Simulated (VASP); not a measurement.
# A VASP 6.6.1 single-point calculation on LaSb

INCAR

```
NSW = 0
LREAL = .FALSE.
IBRION = -1
LWAVE = .FALSE.
GGA = 91
LASPH = .TRUE.
ISYM = 0
EDIFF = 1E-7
ISIF = 2
ISMEAR = -1
PREC = Accurate
NELM = 120
NBANDS = 15
LCHARG = .FALSE.
ENCUT = 520
SIGMA = 0.02
```

KPOINTS

```
KPOINTS created by Atomic Simulation Environment
0
Gamma
4 4 4
0 0 0
```

POSCAR

```
La Sb
 1.0000000000000000
     0.0000000000000000    3.7398988514000000    3.4180170750999999
     3.7398988514000000    0.0000000000000000    3.4180170750999999
     3.7398988514000000    3.7398988514000000    0.0000000000000000
 La  Sb
   1   1
Cartesian
  0.0000000000000000  0.0000000000000000  0.0000000000000000
  1.8699494256999998  1.8699494256999998  1.7090085375499997
```

The recommended PBE PAW datasets give the neutral cell 16 valence electrons.

Command

```
mpirun -np 1 vasp_std
```

Predict the outcome of this run.

It converged. Results: gap between bands v and c on the k mesh 1.20 eV; least direct gap on the k mesh 1.21 eV; pressure 0.1 GPa. Band v is the last that the valence electrons fill when counted band by band, and c is the next.

OSZICAR

```
N       E                     dE             d eps       ncg     rms          rms(c)
DAV:   1     0.139241576137E+03    0.13924E+03   -0.52854E+03  1080   0.111E+03
DAV:   2     0.474931992638E+01   -0.13449E+03   -0.12603E+03  1498   0.177E+02
DAV:   3    -0.997264238963E+01   -0.14722E+02   -0.14453E+02  1499   0.997E+01
DAV:   4    -0.109532923944E+02   -0.98065E+00   -0.97862E+00  2024   0.209E+01
DAV:   5    -0.109766150768E+02   -0.23323E-01   -0.23306E-01  1443   0.323E+00    0.379E+00
DAV:   6    -0.106290825568E+02    0.34753E+00   -0.80950E-01  1645   0.364E+00    0.246E+00
DAV:   7    -0.105836104765E+02    0.45472E-01   -0.34805E-01  1660   0.284E+00    0.971E-01
DAV:   8    -0.105933502128E+02   -0.97397E-02   -0.37992E-02  1954   0.171E+00    0.261E-01
DAV:   9    -0.105941798420E+02   -0.82963E-03   -0.87448E-03  1808   0.871E-01    0.153E-01
DAV:  10    -0.105939750878E+02    0.20475E-03   -0.11011E-03  1795   0.334E-01    0.558E-02
DAV:  11    -0.105942030537E+02   -0.22797E-03   -0.32341E-04  1218   0.102E-01    0.979E-03
DAV:  12    -0.105942252224E+02   -0.22169E-04   -0.49363E-05  1846   0.398E-02    0.574E-03
DAV:  13    -0.105942285301E+02   -0.33076E-05   -0.17632E-05  1684   0.376E-02    0.481E-03
DAV:  14    -0.105942277462E+02    0.78384E-06   -0.36246E-06  1885   0.200E-02    0.125E-03
DAV:  15    -0.105942277709E+02   -0.24627E-07   -0.21493E-07  1450   0.280E-03
   1 F= -.10594228E+02 E0= -.10594228E+02  d E =-.456947E-12
```

On sound settings PBE gives a gap of 1.20 eV on its mesh and a pressure of 0.1 GPa for the intended cell.

The VASP run behind this (2 atoms in its input) took 30 s on one MPI rank of Intel Xeon 6975P-C. The host was shared, so the time is rough.
